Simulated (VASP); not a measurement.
Here is the system:

```xyz
2
Lattice="1.4554 -2.5208 0.0000 1.4554 2.5208 0.0000 0.0000 0.0000 4.6147" Properties=species:S:1:pos:R:3 pbc="T T T"
Ti     1.4554     0.8403     1.1537
Ti     1.4554    -0.8403     3.4611
```

Method: optB86b-vdW, VASP's PBE PAW potentials (set 64) (plane waves; VASP). Numerical set-up: 520 eV cut-off, 16×16×9 Γ-centred mesh, tetrahedra with Blöchl corrections, potentials Ti_sv.

Task: Tabulate the total density of states up to the Fermi level (states/eV per cell) against energy (eV; zero at the valence-band maximum or, without a gap, the Fermi level).

Result: 
```
E (eV) | DOS (states/eV)
    -9.97 |  0.00
    -9.46 |  0.00
    -8.85 |  0.00
    -8.34 |  0.00
    -7.72 |  0.00
    -7.21 |  0.00
    -6.60 |  0.00
    -6.09 |  0.04
    -5.48 | # 0.16
    -4.97 | # 0.23
    -4.36 | ## 0.33
    -3.85 | ### 0.43
    -3.23 | #### 0.67
    -2.72 | ########### 1.73
    -2.21 | ############## 2.17
    -1.60 | ############### 2.30
    -1.09 | ################## 2.73
    -0.48 | ############## 2.13
     0.03 | ############## 2.16
```
Within 2 eV below the Fermi level the largest weight inside VASP's projection spheres is Ti d.

The compound is Ti in the hcp structure. It was relaxed first.
